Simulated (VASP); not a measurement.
An input for the unnamed code (written as the equivalent of a VASP run, and not itself run):

Unnamed-code input:
```yaml
crystal:
  lattice:
    - [2.8442590, 0.0000000, 0.0000000]
    - [-1.4221290, 2.4632000, 0.0000000]
    - [0.0000000, 0.0000000, 2.7690220]
  atoms:
    - { symbol: W, position: [0.0000000, 0.0000000, 0.0000000] }
    - { symbol: C, position: [0.6666670, 0.3333330, 0.5000000] }
kpoints:
  mp_grid: { grid: [9, 9, 8] }
hamiltonian:
  xc: pbe
  pseudopotentials: { kind: paw }
magnetization: { noncollinear: true, spin_orbit: true }
scf:
  occupations: { method: fermi_dirac, width: 0.1 }
  max_iter: 100
output: { forces: true, stress: true, eigenvalues: true }
```

Question: Write the VASP files for the same calculation (PBE+SOC).

Answer: One answer among several that fit: 
### INCAR
```
LORBIT  =  11
LREAL  =  .FALSE.   ! projection in real space or not
LCHARG  =  .FALSE.
GGA  =  PE
EDIFF  =  1E-6   ! SCF stop (eV)
PREC  =  Accurate
NELM  =  100   ! most electronic steps
SIGMA  =  0.1   ! width (eV)
ISMEAR  =  -1   ! Fermi-Dirac
MAGMOM  =  0.0 0.0 0.0 0.0 0.0 0.0
LASPH  =  .TRUE.
LMAXMIX  =  6   ! l cut-off of mixed one-centre charges
SYSTEM  =  WC
LWAVE  =  .FALSE.
LNONCOLLINEAR  =  .TRUE.
GGA_COMPAT  =  .FALSE.
ALGO  =  Normal   ! blocked Davidson
ISIF  =  2   ! forces and stress, cell fixed
ENCUT  =  400   ! plane-wave cut-off (eV)
LSORBIT  =  .TRUE.
```

POSCAR:
```
WC
1
    2.8442590000     0.0000000000     0.0000000000
   -1.4221290000     2.4632000000     0.0000000000
    0.0000000000     0.0000000000     2.7690220000
W C
1 1
Direct
  0.0000000000   0.0000000000   0.0000000000
  0.6666670000   0.3333330000   0.5000000000
```

File KPOINTS:
```
Regular mesh
0
G
  9 9 8
```

POTCAR, in this order: W_sv C (PBE.64 set). Program: vasp_ncl.

The two are equivalent in intent, not identical: each code has its own PAW files, so the cut-off isn't converted (ENCUT is set for VASP's; basis.ecutwfc is left out, and the unnamed code then takes the one that its files recommend); the unnamed code stops its SCF on the density residual and VASP on the energy change (EDIFF).

The structure comes from a computed database's WC entry; how it stands against other phases isn't given here. The cell was not relaxed at this level. The run is one of a series of settings (GGA_COMPAT = .FALSE., LNONCOLLINEAR = .TRUE., LSORBIT = .TRUE., MAGMOM = 0.0 0.0 0.0 0.0 0.0 0.0, program vasp_ncl against the base run), some of them coarse on purpose.
